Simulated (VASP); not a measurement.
Data:

```
Al
1.0
    2.85372     0.00000     0.00000
    0.00000     2.85372     0.00000
    0.00000     0.00000    31.09035
Al
8
Direct
  0.50000   0.00000   0.26763
  0.00000   0.50000   0.33378
  0.50000   0.00000   0.40094
  0.00000   0.50000   0.46739
  0.50000   0.00000   0.53261
  0.00000   0.50000   0.59906
  0.50000   0.00000   0.66622
  0.00000   0.50000   0.73237
```

Calculation: PBE GGA, VASP's PBE PAW potentials (set 64) (plane waves; VASP). Settings: PREC = Normal, 400 eV cut-off, 10×10×1 Γ-centred mesh, first-order Methfessel-Paxton smearing of 0.10 eV, potentials Al.

Task: What does the run give for the energy per atom (σ→0), band gap (on the k-mesh) with the smallest direct gap where there is one?

Result: 
```json
{
 "band gap (on the k-mesh)": "none (metal, semimetal or under 0.01 eV)",
 "energy per atom (σ→0)": "-3.627 eV/atom"
}
```

The absolute energy has meaning only against runs of the same code, potentials and settings.

The cell is a thin slab with vacuum, built from Al (fcc): (100) face.
